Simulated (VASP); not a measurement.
Method: PBE GGA, VASP's PBE PAW potentials (set 64) (plane waves; VASP).

Input for VASP

KPOINTS:
```
K-points
0
gamma
5 5 3
```

**INCAR**
```
ENCUT = 400   ! plane-wave cut-off (eV)
EDIFF = 1E-5
SIGMA = 0.05   ! width (eV)
LREAL = F
ISIF = 2   ! forces and stress, cell fixed
LASPH = T
LWAVE = F
LMAXMIX = 4   ! l cut-off of mixed one-centre charges
LCHARG = F
NELM = 100   ! most electronic steps
SYSTEM = CdI2
ISMEAR = 0
PREC = Accurate
ALGO = Normal
GGA = PE
```

POSCAR:
```
CdI2
1
    2.1624000000    -3.7453870000     0.0000000000
    2.1624000000     3.7453870000     0.0000000000
    0.0000000000     0.0000000000     6.9972000000
Cd I
1 2
Direct
  0.0000000000   0.0000000000   0.0000000000
  0.3333330000   0.6666670000   0.2490000000
  0.6666670000   0.3333330000   0.7510000000
```

POTCAR, in this order: Cd I (PBE.64 set). Program: vasp_std.

Problem. Estimate the energy per atom (σ→0).

Solution. 
```json
{
  "energy per atom (σ→0)": "-177.4 kJ/mol-atom"
}
```

### OSZICAR
```
...
DAV:   6    -0.554467495833E+01    0.33617E+00   -0.75097E-01   435   0.861E+00    0.502E+00
DAV:   7    -0.551715980315E+01    0.27515E-01   -0.22442E-01   469   0.303E+00    0.217E+00
DAV:   8    -0.551705746825E+01    0.10233E-03   -0.26836E-02   453   0.193E+00    0.391E-01
DAV:   9    -0.551697231968E+01    0.85149E-04   -0.30760E-03   497   0.618E-01    0.112E-01
DAV:  10    -0.551699033289E+01   -0.18013E-04   -0.34446E-04   463   0.198E-01    0.381E-02
DAV:  11    -0.551700609722E+01   -0.15764E-04   -0.36267E-05   499   0.514E-02    0.169E-02
DAV:  12    -0.551700618235E+01   -0.85128E-07   -0.17605E-06   265   0.110E-02
   1 F= -.55170062E+01 E0= -.55170062E+01  d E =-.302269E-11
```

The compound is CdI2 in the 1T layered structure. The cell was not relaxed at this level. The run is one of a series of settings (EDIFF = 1E-5 against the base run), some of them coarse on purpose.
